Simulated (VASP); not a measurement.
Calculation: AM05 GGA, VASP's PBE PAW potentials (set 64) (plane waves; VASP).

The input files of a VASP run:

**POSCAR**
```
HfS2
1.0
  1.8002870562  -3.1181884393   0.0000000000
  1.8002870562   3.1181884393   0.0000000000
  0.0000000000   0.0000000000   6.5793828552
Hf S
1 2
Cartesian
  0.0000000000   0.0000000000   0.0000000000
  1.8002870562   1.0393982252   1.4376237709
  1.8002870562  -1.0393982252   5.1417590843
```

### INCAR
```
SYSTEM = HfS2
PREC = Accurate
ENCUT = 520
EDIFF = 1E-6
NELM = 100
ALGO = Normal
LREAL = .FALSE.
LASPH = .TRUE.
ISMEAR = 0
SIGMA = 0.05
GGA = AM
LMAXMIX = 6
LWAVE = .FALSE.
LCHARG = .FALSE.
IBRION = 2
ISIF = 3
NSW = 60
EDIFFG = -0.02
```

KPOINTS:
```
Automatic
0
gamma
 6 6 3
```

POTCAR, in this order: Hf_pv S (PBE.64 set). Program: vasp_std.

Task: What will the output report for the number of irreducible k-points (NKPTS), largest plane-wave count, number of space-group operations, FFT grid (NGX, NGY, NGZ)?

Result: 
- number of irreducible k-points (NKPTS) = 17
- largest plane-wave count = 2010
- number of space-group operations = 12
- FFT grid (NGX, NGY, NGZ) = 28 × 28 × 50

The compound is HfS2 in the 1T layered structure. This run relaxes it. Symmetry was kept, so distortions that lower it aren't found. The start is the result of an earlier pass.
